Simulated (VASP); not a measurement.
These are PBEsol GGA, VASP's PBE PAW potentials (set 64) (plane waves; VASP 6.6.1) values and carry that method's errors.

VASP input:

KPOINTS:
```
k-points along high-symmetry lines
10
Line-mode
Reciprocal
  0.000000   0.000000   0.000000 ! GAMMA
  0.500000   0.000000   0.500000 ! Y

  0.500000   0.000000   0.500000 ! Y
  1.000000   0.500000   0.500000 ! T

  1.000000   0.500000   0.500000 ! T
  0.500000   0.500000   0.000000 ! Z

  0.500000   0.500000   0.000000 ! Z
  0.000000   0.000000   0.000000 ! GAMMA

  0.000000   0.000000   0.000000 ! GAMMA
  0.000000   0.416146   0.416146 ! SIGMA_0

  1.000000   0.583854   0.583854 ! U_0
  1.000000   0.500000   0.500000 ! T

  0.500000   0.000000   0.500000 ! Y
  0.500000   0.244862   0.744862 ! C_0

  0.500000   0.755138   0.255138 ! A_0
  0.500000   0.500000   0.000000 ! Z

  0.000000   0.000000   0.000000 ! GAMMA
  0.500000   0.500000   0.500000 ! L
```

**INCAR**
```
SYSTEM = TiGe2
PREC = Accurate; ENCUT = 400; LREAL = .FALSE.
LASPH = .TRUE.; ICHARG = 11
EDIFF = 1E-7; NELM = 100; ALGO = Normal
LMAXMIX = 4
ISMEAR = 0; SIGMA = 0.05
GGA = PS
LWAVE = .FALSE.; LCHARG = .FALSE.; LORBIT = 11
```

File POSCAR:
```
TiGe2
6.0883650
  0.0000000000   0.7164959331   0.6975913791
  0.4101865831   0.0000000000   0.6975913791
  0.4101865831   0.7164959331   0.0000000000
Ti Ge
2 4
Cart
  0.0000000000   0.0000000000   0.0000000000
  0.2050932916   0.3582479666   0.3487956895
  0.4101865831   0.7164959331   0.9329087623
  0.4101865831   0.7164959331   0.4622739959
  0.6152798747   1.0747438997   0.8110696854
  0.6152798747   1.0747438997   1.2817044519
```

POTCAR, in this order: Ti_sv Ge_d (PBE.64 set). Program: vasp_std. Read from the step before: CHGCAR.

The resulting files:

**OSZICAR**
```
       N       E                     dE             d eps       ncg     rms          rms(c)
DAV:   1     0.844924145207E+03    0.84492E+03   -0.32164E+04 10552   0.387E+03
DAV:   2     0.121278894645E+03   -0.72365E+03   -0.70048E+03  8640   0.909E+02
DAV:   3    -0.255569279954E+02   -0.14684E+03   -0.14189E+03 10272   0.242E+02
DAV:   4    -0.397058005076E+02   -0.14149E+02   -0.13913E+02 12192   0.740E+01
DAV:   5    -0.403617745580E+02   -0.65597E+00   -0.65529E+00 11464   0.147E+01
DAV:   6    -0.403874150065E+02   -0.25640E-01   -0.25638E-01 12848   0.242E+00
DAV:   7    -0.403879683008E+02   -0.55329E-03   -0.55327E-03 11720   0.338E-01
DAV:   8    -0.403879826159E+02   -0.14315E-04   -0.14315E-04 12664   0.524E-02
DAV:   9    -0.403879830314E+02   -0.41553E-06   -0.41472E-06 11064   0.781E-03
DAV:  10    -0.403879830428E+02   -0.11365E-07   -0.11932E-07  7624   0.144E-03
   1 F= -.40387983E+02 E0= -.40387227E+02  d E =-.151145E-02
```

OUTCAR:
```
 val. band max:        8.6523327515   @ k =   0.0000   0.3699   0.3699

 cond. band min:       8.6793733038   @ k =   0.0000   0.2312   0.2312



 k-point     1 :       0.0000    0.0000    0.0000
  band No.  band energies     occupation
      1     -47.5086      2.00000
      2     -47.4889      2.00000
      3     -23.9614      2.00000
      4     -23.9593      2.00000
      5     -23.9187      2.00000
      6     -23.9052      2.00000
      7     -23.8735      2.00000
      8     -23.8685      2.00000
      9     -15.5152      2.00000
     10     -15.4880      2.00000
     11     -15.4605      2.00000
     12     -15.4402      2.00000
     13     -15.4156      2.00000
     14     -15.4072      2.00000
     15     -15.4053      2.00000
     16     -15.3934      2.00000
     17     -15.3879      2.00000
     18     -15.3878      2.00000
     19     -15.3703      2.00000
     20     -15.3490      2.00000
     21     -15.3451      2.00000
     22     -15.3431      2.00000
     23     -15.3388      2.00000
     24     -15.3375      2.00000
     25     -15.3181      2.00000
     26     -15.3171      2.00000
     27     -15.3030      2.00000
     28     -15.2597      2.00000
     29      -4.1525      2.00000
     30       1.3349      2.00000
     31       1.8841      2.00000
     32       3.7164      2.00000
     33       3.8937      2.00000
     34       4.3528      2.00000
     35       5.1509      2.00000
     36       6.2476      2.00000
     37       6.8870      2.00000
     38       6.9188      2.00000
     39       7.1493      2.00000
     40       7.4002      2.00000
     41       8.0160      2.00000
     42      10.5997      0.00000
     43      11.2940      0.00000
     44      11.4142      0.00000
     45      11.8129      0.00000
     46      11.9827      0.00000
     47      12.2843      0.00000
     48      12.3005      0.00000

 k-point     2 :       0.0556    0.0000    0.0556
  band No.  band energies     occupation
      1     -47.5084      2.00000
...
```

TiGe2 is a metal in this run: 41 bands are occupied at Γ, more than its 80 electrons would fill in an insulator. The "val. band max" and "cond. band min" are only the sampled levels next to the Fermi level, and their difference isn't a band gap.

The density is held fixed in this step, so its total energy and stress have no physical meaning.

The structure comes from a measured TiGe2 entry (Fddd) of the Crystallography Open Database, whose conditions weren't checked. It was relaxed first.
